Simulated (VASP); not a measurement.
# NiPt: structure and properties in VASP, part 4 of 8

Aim: relax NiPt, then compute properties on the relaxed cell. Left out of this account: 1 further run (relaxation: it shows nothing beyond the runs told). The start is a computed cell from the Materials Project.

VASP 6.6.1, plane waves and PAW; the level of theory is named at each step.

Still holding for the runs below: The magnetic order is the lowest of the few collinear ones that converged above; longer or canted patterns were not tried. The k-mesh is coarse for a metal.

So far, largest spin moment in the PAW sphere (μB): step 2 (magnetic order: ferromagnetic) 0.782; step 4 (magnetic order: antiferromagnetic, q = (1/2, 1/2, 1/2)) 0.265; step 7 (relaxing cell and atoms (PBEsol)) 0.746.

**8. Second relaxation**

Level of this step: PBEsol, spin-polarised from a ferromagnetic start; plane waves and PAW (Ni, Pt) (VASP).

The basis stayed that of the start cell while the cell moved. A rerun from the cell reached resets it; the error of the finite cutoff stays.

INCAR reads:

```
SYSTEM = NiPt
PREC = Accurate
ENCUT = 400
EDIFF = 1E-06
NELM = 100
ISMEAR = 1
SIGMA = 0.2
LREAL = .FALSE.
ALGO = Normal
GGA = PS
NBANDS = 18
ISPIN = 2
MAGMOM = 0.78 0.37
LASPH = .TRUE.
LMAXMIX = 4
LORBIT = 11
LWAVE = .FALSE.
LCHARG = .FALSE.
KPAR = 4
IBRION = 2
NSW = 60
ISIF = 3
EDIFFG = -0.01
```

POSCAR reads:

```
NiPt
1.0
    2.6887735923      0.0000000000      0.0000000000
    0.0000000000      2.6887735923      0.0000000000
    0.0000000000      0.0000000000      3.5471714230
Ni Pt
1 1
Direct
    0.5000000000      0.5000000000      0.5000000000
    0.0000000000      0.0000000000      0.0000000000
```

KPOINTS reads:

```
Automatic mesh
0
Gamma
8 8 6
0 0 0
```

Potentials, in the order of the species: Ni and Pt (PBE family, release 64).

On the command line:

```
> mpirun -np 4 vasp_std
```

The log of the run:

```text
[... set-up lines as in an earlier step ...]
 entering main loop
       N       E                     dE             d eps       ncg     rms          rms(c)
DAV:   1     0.837482340300E+02    0.83748E+02   -0.79007E+03  4576   0.107E+03
DAV:   2    -0.117209901035E+02   -0.95469E+02   -0.88247E+02  4416   0.224E+02
DAV:   3    -0.148330681375E+02   -0.31121E+01   -0.30357E+01  4882   0.472E+01
DAV:   4    -0.148698028837E+02   -0.36735E-01   -0.36715E-01  4890   0.451E+00
DAV:   5    -0.148707143973E+02   -0.91151E-03   -0.91148E-03  4824   0.780E-01    0.179E+01
DAV:   6    -0.163003640002E+02   -0.14296E+01   -0.13429E+01  4662   0.870E+01    0.197E+01
DAV:   7    -0.133680076915E+02    0.29324E+01   -0.68431E+00  5356   0.784E+01    0.697E+00
DAV:   8    -0.132855736271E+02    0.82434E-01   -0.32314E-01  5750   0.822E+00    0.244E+00
DAV:   9    -0.132727139651E+02    0.12860E-01   -0.25295E-02  6308   0.274E+00    0.816E-01
DAV:  10    -0.132720466904E+02    0.66727E-03   -0.18907E-03  5010   0.563E-01    0.268E-01
DAV:  11    -0.132719461155E+02    0.10057E-03   -0.25008E-04  5338   0.221E-01    0.129E-01
DAV:  12    -0.132719068399E+02    0.39276E-04   -0.12168E-04  5914   0.258E-01    0.573E-02
DAV:  13    -0.132719078210E+02   -0.98109E-06   -0.99706E-06  5966   0.474E-02
   1 F= -.13271908E+02 E0= -.13271313E+02  d E =-.132719E+02  mag=     1.1026
 curvature:   0.00 expect dE= 0.000E+00 dE for cont linesearch  0.000E+00
 trial: gam= 0.00000 g(F)=  0.000E+00 g(S)=  0.298E-04 ort = 0.000E+00 (trialstep = 0.100E+01)
 search vector abs. value=  0.298E-04
 bond charge predicted
       N       E                     dE             d eps       ncg     rms          rms(c)
DAV:   1    -0.132724030680E+02   -0.49623E-03   -0.58291E-03  4594   0.108E+00    0.203E-01
DAV:   2    -0.132726871515E+02   -0.28408E-03   -0.36811E-03  4670   0.152E+00    0.355E-01
DAV:   3    -0.132718938070E+02    0.79334E-03   -0.21649E-03  5032   0.121E+00    0.861E-02
DAV:   4    -0.132718679634E+02    0.25844E-04   -0.72475E-05  5998   0.134E-01    0.391E-02
DAV:   5    -0.132718613949E+02    0.65685E-05   -0.42219E-06  5068   0.355E-02    0.198E-02
DAV:   6    -0.132718597227E+02    0.16722E-05   -0.27358E-06  3918   0.217E-02    0.461E-03
DAV:   7    -0.132718597738E+02   -0.51132E-07   -0.65311E-07  2300   0.142E-02
   2 F= -.13271860E+02 E0= -.13271292E+02  d E =0.480472E-04  mag=     1.1064
[...]
3 F= -.13271902E+02 E0= -.13271318E+02  d E =0.560545E-05  mag=     1.1040
[...]
4 F= -.13271906E+02 E0= -.13271317E+02  d E =0.209375E-05  mag=     1.1036
 curvature:  -0.08 expect dE=-0.290E-05 dE for cont linesearch -0.211E-05
 ZBRENT: bisectioning
 opt :   0.0762  next Energy=   -13.271908 (dE=-0.120E-06)
 bond charge predicted
       N       E                     dE             d eps       ncg     rms          rms(c)
DAV:   1    -0.132719102092E+02   -0.41036E-05   -0.36377E-05  4608   0.840E-02    0.175E-02
DAV:   2    -0.132719133012E+02   -0.30920E-05   -0.26558E-05  4686   0.131E-01    0.309E-02
DAV:   3    -0.132719070234E+02    0.62778E-05   -0.15937E-05  4950   0.105E-01    0.699E-03
DAV:   4    -0.132719069191E+02    0.10426E-06   -0.37720E-07  2198   0.894E-03
   5 F= -.13271907E+02 E0= -.13271317E+02  d E =0.901902E-06  mag=     1.1033
 curvature:  -0.08 expect dE=-0.143E-05 dE for cont linesearch -0.863E-06
 trial: gam= 0.00000 g(F)=  0.112E-69 g(S)=  0.179E-04 ort =-0.179E-04 (trialstep = 0.815E+00)
 search vector abs. value=  0.179E-04
 reached required accuracy - stopping structural energy minimisation
```

It took 15 s on 4 MPI ranks of Intel Xeon 6975P-C (Granite Rapids), shared host; peak memory 0.58 GiB.

Parts of OUTCAR (step 8):

```text
   ENCUT  =  400.0 eV  29.40 Ry    5.42 a.u.   4.38  4.38  5.78*2*pi/ulx,y,z

   NELECT =      20.0000    total number of electrons

 E-fermi :  10.4676

 spin component 1
 k-point     1 :       0.0000    0.0000    0.0000
  band No.  band energies     occupation
    ...
      7       8.7457      1.00000
      8       9.3339      1.00000
      9      10.2957      1.00368
     10      10.3912      0.79852
     11      10.3912      0.79852
     12      13.4963     -0.00000
     13      21.6148      0.00000
     14      22.2701      0.00000
     15      22.2701      0.00000
     16      28.6008      0.00000
    ...

 k-point     2 :       0.1250    0.0000    0.0000
  band No.  band energies     occupation
    ...
      7       8.6438      1.00000
      8       9.3154      1.00000
      9       9.4634      1.00000
     10       9.9363      1.00056
     11      10.2795      1.01774
     12      14.8649      0.00000
     13      19.9275      0.00000
     14      21.8972      0.00000
     15      23.0417      0.00000
     16      28.9750      0.00000
    ...

  Total       -0.0190254     -0.0190254     -0.0042953      0.0000000      0.0000000     -0.0000000
  in kB       -1.1885175     -1.1885175     -0.2683298      0.0000000      0.0000000     -0.0000000
  external PRESSURE =      -0.8817883 kB  Pullay stress =       0.0000000 kB

 POSITION                                       TOTAL-FORCE (eV/Angst)
 -----------------------------------------------------------------------------------
      1.34443      1.34443      1.77367        -0.000000      0.000000      0.000000
      0.00000      0.00000      0.00000         0.000000      0.000000      0.000000
 -----------------------------------------------------------------------------------
    total drift:                                0.000000     -0.000000     -0.000000

  FREE ENERGIE OF THE ION-ELECTRON SYSTEM (eV)
  ---------------------------------------------------
  free  energy   TOTEN  =       -13.2719069191 eV

  energy  without entropy=      -13.2701358376  energy(sigma->0) =      -13.27131656

 magnetization (x)
# of ion       s       p       d       tot
------------------------------------------
    1       -0.002  -0.006   0.755   0.747
    2       -0.003  -0.017   0.378   0.357
--------------------------------------------------
tot         -0.005  -0.024   1.133   1.104

[... 5 parts as in an earlier step ...]

[... 17 further parts left out ...]
```

Little changed from the start: no atom moved by 0.005 Å and no cell edge by 0.1 %.

Numbers from this step:

```yaml
pressure: -0.08818 GPa
scf_cycles_over_all_ionic_steps: 34
```

It ends with forces that vanish by symmetry and a pressure of -0.09 GPa. The volume moved by only 0.01 %, so the volume is settled.

**9. Single point with fields (PBEsol)**

A single point on the relaxed cell gives a clean self-consistent state, with density, ELF and potential written out.

INCAR: that of step 8 with these lines changed.

```diff
@@ -17,7 +17,5 @@
 LWAVE = .FALSE.
-LCHARG = .FALSE.
-KPAR = 4
-IBRION = 2
-NSW = 60
-ISIF = 3
-EDIFFG = -0.01
+LCHARG = .TRUE.
+ISIF = 2
+LELF = .TRUE.
+LVHAR = .TRUE.
```

POSCAR reads:

```
NiPt
1.0
    2.6888555363      0.0000000000      0.0000000000
    0.0000000000      2.6888555363      0.0000000000
    0.0000000000      0.0000000000      3.5473420211
Ni Pt
1 1
Direct
    0.5000000000      0.5000000000      0.5000000000
    0.0000000000      0.0000000000      0.0000000000
```

KPOINTS is that of step 8.

On the command line:

```
> mpirun -np 4 vasp_std
```

The log of the run:

```text
[banner, memory and clock lines left out]
running    4 mpi-ranks, on    1 nodes
 distrk:  each k-point on    4 cores,    1 groups
 distr:  one band on    1 cores,    4 groups

 POSCAR found type information on POSCAR NiPt
 POSCAR found :  2 types and       2 ions
 [... a notice as in an earlier step ...]

 LDA part: xc-table for (Slater+PW92), standard interpolation
|                                                                             |
|           W    W    AA    RRRRR   N    N  II  N    N   GGGG   !!!           |
|           W    W   A  A   R    R  NN   N  II  NN   N  G    G  !!!           |
|           W    W  A    A  R    R  N N  N  II  N N  N  G       !!!           |
|           W WW W  AAAAAA  RRRRR   N  N N  II  N  N N  G  GGG   !            |
|           WW  WW  A    A  R   R   N   NN  II  N   NN  G    G                |
|           W    W  A    A  R    R  N    N  II  N    N   GGGG   !!!           |
|                                                                             |
|     The number of bands has been changed from the values supplied in        |
|     The orbitals not found in the WAVECAR file will be initialized with     |
|     random numbers, which is usually adequate. For correlated               |
|     calculations, however, you should redo the groundstate calculation.     |
|     I found NBANDS = 18. Now, NBANDS = 20.                                  |
|                                                                             |

 POSCAR, INCAR and KPOINTS ok, starting setup
 FFT: planning ... GRIDC
 FFT: planning ... GRID_SOFT
 FFT: planning ... GRID
 WAVECAR not read
 entering main loop
       N       E                     dE             d eps       ncg     rms          rms(c)
DAV:   1     0.897372954118E+02    0.89737E+02   -0.77181E+03  5120   0.960E+02
DAV:   2    -0.109886826062E+02   -0.10073E+03   -0.92951E+02  5000   0.217E+02
DAV:   3    -0.148224695963E+02   -0.38338E+01   -0.37318E+01  5540   0.473E+01
DAV:   4    -0.148696090721E+02   -0.47139E-01   -0.47114E-01  5376   0.472E+00
DAV:   5    -0.148707925864E+02   -0.11835E-02   -0.11835E-02  5532   0.818E-01    0.179E+01
DAV:   6    -0.163095834998E+02   -0.14388E+01   -0.12214E+01  5360   0.783E+01    0.197E+01
DAV:   7    -0.133729471347E+02    0.29366E+01   -0.63060E+00  6052   0.703E+01    0.697E+00
DAV:   8    -0.132848827279E+02    0.88064E-01   -0.27974E-01  6772   0.740E+00    0.241E+00
DAV:   9    -0.132726267350E+02    0.12256E-01   -0.21322E-02  7132   0.226E+00    0.816E-01
DAV:  10    -0.132720344743E+02    0.59226E-03   -0.15495E-03  5484   0.429E-01    0.266E-01
DAV:  11    -0.132719305515E+02    0.10392E-03   -0.19156E-04  6196   0.164E-01    0.117E-01
DAV:  12    -0.132719065486E+02    0.24003E-04   -0.86093E-05  6744   0.192E-01    0.552E-02
DAV:  13    -0.132719072067E+02   -0.65808E-06   -0.84987E-06  6700   0.423E-02
   1 F= -.13271907E+02 E0= -.13271314E+02  d E =-.177873E-02  mag=     1.1028
```

The job ended after 7.4 s (4 MPI ranks; peak memory 0.43 GiB).

Parts of OUTCAR (step 9):

```text
   k-points           NKPTS =     60   k-points in BZ     NKDIM =     60   number of bands    NBANDS=     20

   NELECT =      20.0000    total number of electrons

 E-fermi :  10.4671

 spin component 1
 k-point     1 :       0.0000    0.0000    0.0000
  band No.  band energies     occupation
    ...
      7       8.7448      1.00000
      8       9.3330      1.00000
      9      10.2956      1.00337
     10      10.3911      0.79739
     11      10.3911      0.79739
     12      13.4963     -0.00000
     13      21.6146      0.00000
     14      22.2700      0.00000
     15      22.2700      0.00000
     16      28.6010      0.00000
    ...

 k-point     2 :       0.1250    0.0000    0.0000
  band No.  band energies     occupation
    ...
      7       8.6430      1.00000
      8       9.3145      1.00000
      9       9.4632      1.00000
     10       9.9360      1.00056
     11      10.2794      1.01748
     12      14.8649      0.00000
     13      19.9274      0.00000
     14      21.8970      0.00000
     15      23.0416      0.00000
     16      28.9752      0.00000
    ...

  Total        0.0079303      0.0079303      0.0185260      0.0000000      0.0000000     -0.0000000
  in kB        0.4954057      0.4954057      1.1573211      0.0000000      0.0000000     -0.0000000
  external PRESSURE =       0.7160442 kB  Pullay stress =       0.0000000 kB

 POSITION                                       TOTAL-FORCE (eV/Angst)
 -----------------------------------------------------------------------------------
      1.34443      1.34443      1.77367         0.000000      0.000000      0.000000
      0.00000      0.00000      0.00000         0.000000      0.000000      0.000000
 -----------------------------------------------------------------------------------
    total drift:                                0.000000     -0.000000     -0.000000

  FREE ENERGIE OF THE ION-ELECTRON SYSTEM (eV)
  ---------------------------------------------------
  free  energy   TOTEN  =       -13.2719072067 eV

  energy  without entropy=      -13.2701284734  energy(sigma->0) =      -13.27131430

 magnetization (x)
# of ion       s       p       d       tot
------------------------------------------
    1       -0.002  -0.006   0.754   0.746
    2       -0.003  -0.017   0.378   0.357
--------------------------------------------------
tot         -0.005  -0.024   1.132   1.104

[... 5 parts as in an earlier step ...]

[... 16 further parts left out ...]
```

With spin, VASP writes an ELF for each channel.

Numbers from this step:

```
SCF cycles : 13
bands      : 20
pressure   : 0.07160 GPa
```

Valence electrons inside each PAW sphere by angular momentum. Sphere charges, by row:

```
atom  s (e)  p (e)  d (e)  tot (e)
 Ni1  0.451  0.494  8.314    9.259
 Pt2  0.707  0.673  8.052    9.432
```

Spin density in the ac plane at fractional y = 0.000, with atoms of Pt within 0.2 Å of it.

Ten even steps from '0' (-0.01 e/Å³) to '9' (0.24 e/Å³):
```
98642100012468
66642100012466
44431000001344
22210000000122
00000000000000
00000000000000
00000000000000
00000000000000
00000000000000
00000000000000
00000000000000
00000000000000
00000000000000
22210000000122
44431000001344
66642100012466
98642100012468
99642100012469
```
Columns run along a (2.7 Å), rows up along c (3.5 Å). Atoms in or near the plane, at fractional coordinates: Pt at (0.00, 0.00).

ELF of up spins in the ac plane at fractional y = 0.000, with atoms of Pt within 0.2 Å of it. It is the smooth field of the valence electrons, not physical close to the nuclei.

Ten even steps from '_' (0.00) to '@' (0.37):
```
______::**@@%%%%%%@@**::____
____..==%%@@%%%%%%@@%%==..__
::--++%%@@%%##%%##%%@@%%++--
##%%@@@@@@##########@@@@@@%%
@@@@@@@@%%##########%%@@@@@@
%%%%##########**##########%%
****************************
++++++++++++++++++++++++++++
====++++++++++++++++++++++==
++++++++++++++++++++++++++++
****************************
%%%%##########**##########%%
@@@@@@@@%%##########%%@@@@@@
##%%@@@@@@##########@@@@@@%%
::--++%%@@%%##%%##%%@@%%++--
____..==%%@@%%%%%%@@%%==..__
______::**@@%%%%%%@@**::____
**____..**@@@@%%@@@@**..____
```
Columns run along a (2.7 Å), rows up along c (3.5 Å). Atoms in or near the plane, at fractional coordinates: Pt at (0.00, 0.00).

Valence density in the ac plane at fractional y = 0.000, with atoms of Pt within 0.2 Å of it. It is the smooth field of the valence electrons, not physical close to the nuclei.

Ten even steps from '0' (0.2 e/Å³) to '9' (3.7 e/Å³):
```
98643100013468
76532100012356
54421000001244
33210000000123
11100000000011
00000000000000
00000000000000
00000000000000
00000000000000
00000000000000
00000000000000
00000000000000
11100000000011
33210000000123
54421000001244
76532100012356
98643100013468
99753100013579
```
Columns run along a (2.7 Å), rows up along c (3.5 Å). Atoms in or near the plane, at fractional coordinates: Pt at (0.00, 0.00).

In this run the pressure is 0.07 GPa, small enough to go on.

(Continued in part 5 of 8.)

[Lines on the potential files, build, host, timing and source positions are cut from VASP's logs without a mark.]

[Logs are printed without paths, hosts, clocks, repeated set-up lines and the standing remarks that a program may print on its own settings, such as how far it seeks lower states.]

[Hosts, paths, dates, database ids (printed as entryN), source tags and the programs' standing remarks are cut or masked in the printed files.]

[A measured line is paired with the nearest computed mode of its activity, which favours agreement.]

[In band tables of VASP the shares of atoms and orbitals are scaled to a sum of 1 inside the atoms' spheres.]
